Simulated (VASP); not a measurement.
Energy against volume of NaCl (rock salt). All values below come from r2SCAN meta-GGA, VASP's PBE PAW potentials (set 64) (plane waves; VASP).

| V (Å³/atom) | E (eV/atom) |
|---|---|
| 20.588 | -6.88740 |
| 21.246 | -6.89315 |
| 21.903 | -6.89509 |
| 22.560 | -6.89338 |
| 23.217 | -6.88867 |

Task: Fit a third-order Birch-Murnaghan equation of state.

Result: 
```
Item                                            Result
---------------------------------------  -------------
volume per atom                          21.91 Å³/atom
bulk modulus                                  28.4 GPa
lattice constant a                             5.597 Å
```

The compound is NaCl in the rock salt structure. It was relaxed first.
